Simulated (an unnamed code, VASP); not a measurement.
# Cross-check of HfO2 between VASP and the unnamed code, part 3 of 3

Aim: how closely do two programs agree when they are given the same cell, functional and k mesh? The cell is taken from a series of runs on this material, whose earlier steps may have relaxed, scaled, displaced or heated it; both programs get it as it stands.

VASP 6.6.1 and the unnamed code.

So far: Starting point; the unnamed code: zone-centre phonons, PBE, pair 1; VASP: zone-centre phonons, PBE, pair 1; Comparison.

### 5. VASP: zone-centre phonons, PBE, pair 2

Level of this step: PBE; plane waves and PAW (Hf_pv, O) (VASP).

Second derivatives magnify differences that forces hide, and they need a tight electronic threshold.

The input, INCAR:

```
SYSTEM = HfO2
PREC = Accurate
ENCUT = 600
EDIFF = 1E-08
NELM = 120
ISMEAR = 0
SIGMA = 0.01
LREAL = .FALSE.
ALGO = Normal
GGA = PE
NBANDS = 17
LASPH = .TRUE.
LORBIT = 11
LWAVE = .FALSE.
LCHARG = .FALSE.
ISIF = 2
IBRION = 8
GGA_COMPAT = .FALSE.
EFERMI = MIDGAP
NELMDL = -8
KPAR = 2
```

The input, POSCAR:

```
HfO2
1.0
    3.2523832784      0.0000000000      0.0000000000
   -1.6261916392      2.9293124036      0.0000000000
    0.0000000000      0.0000000000     28.3080000000
Hf O
1 2
Direct
    0.0000000000      0.0000000000      0.3532570298
    0.3324320805      0.6648641610      0.3864863684
    0.6675679195      0.3351358390      0.3200276912
```

The input, KPOINTS:

```
Automatic mesh
0
Gamma
9 9 1
0 0 0
```

The projector-augmented-wave data sets are Hf_pv and O (PBE family, release 64).

The run is started by

```bash
$ mpirun -np 2 vasp_std
```

Numbers of over 12 decimals in the logs are rounded to 6 here.

The program printed:

```text
[... set-up lines as in an earlier step ...]
 entering main loop
       N       E                     dE             d eps       ncg     rms          rms(c)
DAV:   1     0.150293550007E+03    0.15029E+03   -0.10596E+04  1050   0.106E+03
DAV:   2    -0.120424423500E+02   -0.16234E+03   -0.15672E+03  1165   0.217E+02
DAV:   3    -0.351717361902E+02   -0.23129E+02   -0.22861E+02  1023   0.851E+01
DAV:   4    -0.355729592865E+02   -0.40122E+00   -0.40036E+00  1236   0.129E+01
[...]
DAV:  28    -0.297517142231E+02   -0.26736E-07    0.64932E-11   896   0.489E-05    0.261E-05
DAV:  29    -0.297517142337E+02   -0.10636E-07    0.15180E-10   810   0.370E-05    0.430E-06
DAV:  30    -0.297517142382E+02   -0.44624E-08    0.21202E-10   872   0.188E-05
   1 F= -.29751714E+02 E0= -.29751714E+02  d E =0.000000E+00
 Linear response reoptimize wavefunctions to high precision
DAV:   1    -0.297517142382E+02   -0.45475E-11    0.20617E-10   936   0.856E-06
 Linear response DOF=           6
 Linear response progress:
  Degree of freedom:   1/  6
[...]
RMM:  13    -0.364009024671E+00   -0.11996E-06    0.20277E-08  1619   0.853E-05    0.634E-05
RMM:  14    -0.364009082544E+00   -0.57874E-07    0.57841E-08  1641   0.798E-05    0.592E-05
RMM:  15    -0.364008979329E+00    0.10322E-06    0.51287E-08  1694   0.794E-05    0.543E-05
 first order change of Fermi-energy   0.32458E+00
 force on displaced ion       2 direction 2 :  -0.000  -7.455   0.736
 Linear response progress:
  Degree of freedom:   6/  6
       N       E                     dE             d eps       ncg     rms          rms(c)
RMM:   1    -0.396862267546E+00   -0.39686E+00    0.28622E-01  1957   0.374E+00
RMM:   2    -0.392320413065E+00    0.45419E-02   -0.81593E-03  1389   0.574E-01    0.621E-01
RMM:   3    -0.393001584298E+00   -0.68117E-03   -0.14350E-03  1489   0.209E-01    0.397E-01
RMM:   4    -0.394570508767E+00   -0.15689E-02   -0.12703E-03  1405   0.210E-01    0.502E-02
[...]
RMM:  16    -0.393665989178E+00    0.44400E-06   -0.26400E-07  1674   0.252E-04    0.343E-05
RMM:  17    -0.393665751595E+00    0.23758E-06   -0.12002E-07  1648   0.111E-04    0.182E-05
RMM:  18    -0.393665742421E+00    0.91748E-08   -0.95646E-08  1654   0.120E-04    0.111E-05
 first order change of Fermi-energy  -0.18428E+01
 force on displaced ion       2 direction 3 :  -0.000   0.757 -14.002
 Linear response finished
```

Parts of OUTCAR (step 5):

```text
  Total       -1.5781145     -4.3481758     -0.4414362      0.0000000      0.0336068      0.0000000
  in kB       -9.3750263    -25.8309919     -2.6224179      0.0000000      0.1996460      0.0000000
  external PRESSURE =     -12.6094787 kB  Pullay stress =       0.0000000 kB

 POSITION                                       TOTAL-FORCE (eV/Angst)
 -----------------------------------------------------------------------------------
      0.00000      0.00000     10.00000         0.000000      0.000000      0.000000
      0.00000      1.94759     10.94066        -0.000000      0.018512     -0.189731
      1.62619      0.98172      9.05934         0.000000     -0.018512      0.189731
 -----------------------------------------------------------------------------------
    total drift:                                0.000000      0.000002     -0.000031

[... 1 part as in an earlier step ...]

[... 1 further part left out ...]
```

### 6. The unnamed code: zone-centre phonons, PBE, pair 2

The same cell, functional and mesh now go to the unnamed code, which takes its cutoff from its data sets.

The cell is taken from a series of runs on this material, whose earlier steps may have relaxed, scaled, displaced or heated it; both programs get it as it stands.

The input, input.yaml:

```yaml
crystal:
  lattice:
    - [3.2523832784, 0.0, 0.0]
    - [-1.6261916392, 2.9293124036, 0.0]
    - [0.0, 0.0, 28.308]
  atoms:
    - { symbol: Hf, position: [0.0, 0.0, 0.3532570298] }
    - { symbol: O, position: [0.3324320805, 0.664864161, 0.3864863684] }
    - { symbol: O, position: [0.6675679195, 0.335135839, 0.3200276912] }
  periodic: [true, true, false]
kpoints:
  mp_grid: { grid: [9, 9, 1] }
hamiltonian:
  xc: pbe
  pseudopotentials: { kind: paw, paw: { folder: soft_1 } }
scf:
  occupations: { method: fixed }
output:
  eigenvalues: true
phonons:
  method: dfpt
```

The run is started by

```bash
$ dft run input.yaml --threads 4 --pin off --max-ram 16384MiB --backend cpu --events-out ev --progress --plain --runs-dir out
```

The program printed:

```text
[...]
Crystal: 3 atoms, lattice volume = 269.697 Å³
Basis set: ecut = 420 eV, 5347 PW (Γ), exchange–correlation on 48×48×384 points (8 copies of the dense FFT grid, shifted against one another)
Bands: 23, of which v1, the nominal top of the filled ones, is band 19 counted from 1 (18 counted from 0)
Symmetry: 4 space group operations
[...]
k-point 2: bands = [... 15 lower, -10.4054, -9.1054, -8.2733, -7.8067, -2.7006, -1.8124, -1.7746, -0.2983]
  k-point 24: bands = [... 15 lower, -10.0788, -9.1430, -8.7772, -7.7590, -2.5043, -2.0251, -1.0430, 1.0024]
[...]
ASR residual: 5.575e-5 → 0.000e0 eV/Å²; symmetrization residual: 5.734e-6 eV/Å²
[...]
ASR residual per site (eV/Å²): 5.57e-5 1.18e-5 3.32e-5
  Γ frequencies (cm⁻¹): 0.00 0.00 0.00 189.38 244.89 476.06 503.21 505.10 521.07
[...]
[key lines of the parts left out:]
SCF converged after 12 iterations
Free energy (F): -16861.772220 eV
Fermi energy:    -7.643671 eV
```

The job ended after 52 s (4 threads of Arm Neoverse V1, shared host; peak memory 0.96 GiB).

### 7. Side by side

What differs besides the data sets and the points named for the pairs above, as far as they apply: the data sets hold 38 valence electrons in the unnamed code (on its PAW soft_1 files) and 22 in VASP. Total energies have different zeros and are not compared.

The two programs side by side:

```
             quantity  unnamed  VASP  difference
optical mode 1 (cm⁻¹)   189.4  182.8     +3.62 %
optical mode 2 (cm⁻¹)   244.9  239.3     +2.36 %
optical mode 3 (cm⁻¹)   476.1  471.0     +1.08 %
optical mode 4 (cm⁻¹)   503.2  497.6     +1.13 %
optical mode 5 (cm⁻¹)   505.1  499.7     +1.08 %
optical mode 6 (cm⁻¹)   521.1  519.0     +0.41 %
```

Modes are paired by rising frequency, not by their patterns, so a pair may set unlike modes beside each other; they are those without the splitting of longitudinal modes. Where the cell holds vacuum, a pressure given here is an average over it and none of the material.

### 8. VASP: zone-centre phonons, PBE, pair 3

Second derivatives magnify differences that forces hide, and they need a tight electronic threshold.

INCAR is that of step 5.

The input, POSCAR:

```
HfO2
1.0
    3.4150024424      0.0000000000      0.0000000000
   -1.7075012212      2.8166465420      0.0000000000
    0.0000000000      0.0000000000     28.3080000000
Hf O
1 2
Direct
    0.0000000000      0.0000000000      0.3532570298
    0.3348839626      0.6697679253      0.3862400900
    0.6651160374      0.3302320747      0.3202739696
```

KPOINTS is that of step 5.

The run is started by

```bash
$ mpirun -np 2 vasp_std
```

The program printed:

```text
[... set-up lines as in an earlier step ...]
 entering main loop
       N       E                     dE             d eps       ncg     rms          rms(c)
DAV:   1     0.155855605260E+03    0.15586E+03   -0.10457E+04  1050   0.105E+03
DAV:   2    -0.105423492833E+02   -0.16640E+03   -0.16064E+03  1176   0.219E+02
DAV:   3    -0.351227433365E+02   -0.24580E+02   -0.24507E+02  1011   0.881E+01
DAV:   4    -0.355924123319E+02   -0.46967E+00   -0.46849E+00  1260   0.135E+01
[...]
DAV:  27    -0.297104313927E+02   -0.14466E-06   -0.54841E-10   824   0.102E-04    0.236E-05
DAV:  28    -0.297104314211E+02   -0.28468E-07    0.46273E-11   825   0.521E-05    0.215E-05
DAV:  29    -0.297104314308E+02   -0.96379E-08    0.18753E-10   840   0.335E-05
   1 F= -.29710431E+02 E0= -.29710431E+02  d E =0.000000E+00
 Linear response reoptimize wavefunctions to high precision
DAV:   1    -0.297104314346E+02   -0.37908E-08    0.21633E-10   873   0.186E-05
DAV:   2    -0.297104314346E+02   -0.29104E-10    0.22087E-10   852   0.382E-06
 Linear response DOF=           6
 Linear response progress:
[...]
RMM:  16    -0.363977975037E+00    0.19483E-07   -0.26646E-08  1694   0.936E-05    0.468E-06
RMM:  17    -0.363977960538E+00    0.14500E-07   -0.13385E-08  1631   0.837E-05    0.396E-06
RMM:  18    -0.363977965293E+00   -0.47558E-08   -0.42089E-08  1629   0.819E-05    0.230E-06
 first order change of Fermi-energy   0.17086E+00
 force on displaced ion       2 direction 2 :   0.000  -8.879  -0.923
 Linear response progress:
  Degree of freedom:   6/  6
       N       E                     dE             d eps       ncg     rms          rms(c)
RMM:   1    -0.396969575293E+00   -0.39697E+00    0.28033E-01  1949   0.373E+00
RMM:   2    -0.391932434204E+00    0.50371E-02   -0.82789E-03  1386   0.575E-01    0.606E-01
RMM:   3    -0.392619876600E+00   -0.68744E-03   -0.14254E-03  1489   0.208E-01    0.389E-01
RMM:   4    -0.394181570185E+00   -0.15617E-02   -0.12440E-03  1411   0.209E-01    0.501E-02
[...]
RMM:  18    -0.393285378314E+00    0.31254E-07   -0.13865E-07  1664   0.153E-04    0.108E-05
RMM:  19    -0.393285303508E+00    0.74806E-07   -0.98179E-08  1653   0.120E-04    0.701E-06
RMM:  20    -0.393285304722E+00   -0.12140E-08   -0.78217E-08  1602   0.103E-04    0.531E-06
 first order change of Fermi-energy  -0.14173E+01
 force on displaced ion       2 direction 3 :  -0.000  -0.902 -13.748
 Linear response finished
```

From OUTCAR (step 8):

```text
  Total       -5.1105498     -1.8139035     -0.4298308      0.0000000     -0.0361393      0.0000000
  in kB      -30.0708465    -10.6731402     -2.5291554      0.0000000     -0.2126460      0.0000000
  external PRESSURE =     -14.4243807 kB  Pullay stress =       0.0000000 kB

 POSITION                                       TOTAL-FORCE (eV/Angst)
 -----------------------------------------------------------------------------------
      0.00000      0.00000     10.00000         0.000000     -0.000000      0.000000
     -0.00000      1.88650     10.93368         0.000000     -0.019694     -0.185121
      1.70750      0.93015      9.06632        -0.000000      0.019694      0.185121
 -----------------------------------------------------------------------------------
    total drift:                                0.000000     -0.000005     -0.000026

[... 1 part as in an earlier step ...]

[... 1 further part left out ...]
```

### 9. The unnamed code: zone-centre phonons, PBE, pair 3

The same cell, functional and mesh now go to the unnamed code, which takes its cutoff from its data sets.

The cell is taken from a series of runs on this material, whose earlier steps may have relaxed, scaled, displaced or heated it; both programs get it as it stands.

input.yaml, the sections that differ from step 6:

```yaml
crystal:
  lattice:
    - [3.4150024424, 0.0, 0.0]
    - [-1.7075012212, 2.816646542, 0.0]
    - [0.0, 0.0, 28.308]
  atoms:
    - { symbol: Hf, position: [0.0, 0.0, 0.3532570298] }
    - { symbol: O, position: [0.3348839626, 0.6697679253, 0.38624009] }
    - { symbol: O, position: [0.6651160374, 0.3302320747, 0.3202739696] }
  periodic: [true, true, false]
# kpoints, hamiltonian, scf, output, phonons: as in step 6
```

The run is started by

```bash
$ dft run input.yaml --threads 4 --pin off --max-ram 16384MiB --backend cpu --events-out ev --progress --plain --runs-dir out
```

The program printed:

```text
[...]
Crystal: 3 atoms, lattice volume = 272.291 Å³
Basis set: ecut = 420 eV, 5407 PW (Γ), exchange–correlation on 48×48×384 points (8 copies of the dense FFT grid, shifted against one another)
Bands: 23, of which v1, the nominal top of the filled ones, is band 19 counted from 1 (18 counted from 0)
Symmetry: 4 space group operations
[...]
k-point 2: bands = [... 15 lower, -10.2810, -8.9695, -8.5014, -7.6907, -2.7792, -1.9147, -1.6724, -0.1337]
  k-point 24: bands = [... 15 lower, -10.1032, -8.9248, -8.7599, -7.6790, -2.4577, -1.7665, -1.7414, 0.6195]
[...]
ASR residual: 1.524e-4 → 0.000e0 eV/Å²; symmetrization residual: 4.777e-6 eV/Å²
[...]
ASR residual per site (eV/Å²): 4.16e-5 1.52e-4 1.52e-4
  Γ frequencies (cm⁻¹): 0.00 0.00 0.00 168.65 238.99 467.36 499.55 500.07 522.46
[...]
[key lines of the parts left out:]
SCF converged after 13 iterations
Free energy (F): -16861.735593 eV
Fermi energy:    -7.581509 eV
```

It took 51 s on 4 threads of Arm Neoverse V1, shared host; peak memory 0.97 GiB.

### 10. Side by side

What differs besides the data sets and the points named for the pairs above, as far as they apply: the data sets hold 38 valence electrons in the unnamed code (on its PAW soft_1 files) and 22 in VASP. Total energies have different zeros and are not compared.

Both answers:

```
             quantity  unnamed  VASP  difference
optical mode 1 (cm⁻¹)   168.7  159.8     +5.55 %
optical mode 2 (cm⁻¹)   239.0  233.6     +2.31 %
optical mode 3 (cm⁻¹)   467.4  461.9     +1.18 %
optical mode 4 (cm⁻¹)   499.6  493.9     +1.15 %
optical mode 5 (cm⁻¹)   500.1  496.3     +0.76 %
optical mode 6 (cm⁻¹)   522.5  519.4     +0.58 %
```

Modes are paired by rising frequency, not by their patterns, so a pair may set unlike modes beside each other; they are those without the splitting of longitudinal modes. Where the cell holds vacuum, a pressure given here is an average over it and none of the material.

### 11. Summary of results

- r.m.s. difference of the optical zone-centre modes, each program's sorted by frequency (zone-centre phonons, PBE, pair 1): 5.4 cm⁻¹
- difference in optical mode 1 (zone-centre phonons, PBE, pair 1): +4.0 %
- r.m.s. difference of the optical zone-centre modes, each program's sorted by frequency (zone-centre phonons, PBE, pair 2): 5.3 cm⁻¹
- difference in optical mode 1 (zone-centre phonons, PBE, pair 2): +3.6 %
- r.m.s. difference of the optical zone-centre modes, each program's sorted by frequency (zone-centre phonons, PBE, pair 3): 5.7 cm⁻¹
- difference in optical mode 1 (zone-centre phonons, PBE, pair 3): +5.5 %

The r.m.s. difference of the optical zone-centre modes, each program's sorted by frequency is 5.4 cm⁻¹ (zone-centre phonons, PBE, pair 1). The data sets hold unlike numbers of valence electrons (38 in the unnamed code and 22 in VASP), so part of the differences may come from the potentials. Among the rows given in per cent, the largest difference of the zone-centre phonons, PBE, pair 1 pair is in optical mode 1, +4.0 %. Among the rows given in per cent, the largest difference of the zone-centre phonons, PBE, pair 2 pair is in optical mode 1, +3.6 %. Among the rows given in per cent, the largest difference of the zone-centre phonons, PBE, pair 3 pair is in optical mode 1, +5.5 %. How closely two codes agree says nothing of how well the functional describes the real material.

[Lines on the potential files, build, host, timing and source positions are cut from VASP's logs without a mark.]

[Logs are printed without paths, hosts, clocks, repeated set-up lines and the standing remarks that a program may print on its own settings, such as how far it seeks lower states.]

[Hosts, paths, dates, database ids (printed as entryN), source tags and the programs' standing remarks are cut or masked in the printed files.]

[VASP runs that did not converge can be left out without a line of their own.]
